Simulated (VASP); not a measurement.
OSZICAR of a VASP run on Cl:

### OSZICAR
```
       N       E                     dE             d eps       ncg     rms           ort
SDA:   1    -0.234869494009E+00   -0.23487E+00    0.00000E+00     8   0.243E+00   0.000E+00
 trl   2    -0.232051884410E+00    0.28176E-02   -0.68693E-02     8   0.243E+00  -0.525E-01
CGA:   3    -0.234856050990E+00    0.13443E-04   -0.68693E-02     8   0.177E-01   0.186E-01
CGA:   4    -0.235637879188E+00   -0.78183E-03   -0.19223E-02     8   0.101E-01   0.191E-02
SDA:   5    -0.236387683008E+00   -0.74980E-03   -0.16633E+00     8   0.841E-02   0.805E-02
SDA:   6    -0.236971767315E+00   -0.58408E-03   -0.21318E+00     8   0.556E-02   0.641E-02
SDA:   7    -0.237151233721E+00   -0.17947E-03   -0.23200E+00     8   0.496E-02   0.527E-02
SDA:   8    -0.237152966662E+00   -0.17329E-05   -0.69530E-02     8   0.490E-02   0.496E-02
SDA:   9    -0.237154504304E+00   -0.15376E-05   -0.28762E-02     8   0.484E-02   0.489E-02
SDA:  10    -0.237155871942E+00   -0.13676E-05   -0.11380E-02     8   0.478E-02   0.484E-02
SDA:  11    -0.237157089973E+00   -0.12180E-05   -0.44754E-03     8   0.474E-02   0.478E-02
SDA:  12    -0.237158177438E+00   -0.10875E-05   -0.18079E-03     8   0.469E-02   0.474E-02
SDA:  13    -0.237159151190E+00   -0.97375E-06   -0.74782E-04     8   0.466E-02   0.469E-02
SDA:  14    -0.237160028479E+00   -0.87729E-06   -0.32785E-04     8   0.462E-02   0.466E-02
SDA:  15    -0.237160825638E+00   -0.79716E-06   -0.15538E-04     8   0.459E-02   0.462E-02
SDA:  16    -0.237161558359E+00   -0.73272E-06   -0.81661E-05     8   0.456E-02   0.459E-02
SDA:  17    -0.237162237848E+00   -0.67949E-06   -0.48768E-05     8   0.454E-02   0.456E-02
SDA:  18    -0.237162870173E+00   -0.63233E-06   -0.33313E-05     8   0.451E-02   0.454E-02
   1 F= -.23716287E+00 E0= -.23330631E+00  d E =-.771311E-02  mag=     1.0000
```

Problem. Which electronic solver shows in the log?

Solution. It is the all-band conjugate-gradient solver (ALGO = All or Conjugate), which mixes steepest-descent (SDA) and conjugate-gradient (CGA) steps. Here steps 5 to 18 are all steepest descent. The INCAR had ALGO = All.

Problem. How was spin treated?

Solution. Collinear spin (ISPIN = 2): the summary line carries one mag value, 1.00 μB in the cell.

Problem. Can the final energy be trusted as converged?

Solution. The calculation finished and met its thresholds. It stopped with EDIFF = 1E-6, NELM = 200 (AM05 GGA, plane waves, VASP's PBE PAW potentials (set 64)). But the residual (rms) barely falls over the last steps, so the small energy changes show slow progress rather than a settled minimum. The atom may not be in its lowest state.

The cell is a free atom in a box. The total moment is imposed (NUPDOWN = 1) and fits chlorine's doublet ground state. The doubt is about the orbitals: the minority-spin p electrons are spread over three orbitals with occupations near 0.67, and a state with whole occupations may lie lower.
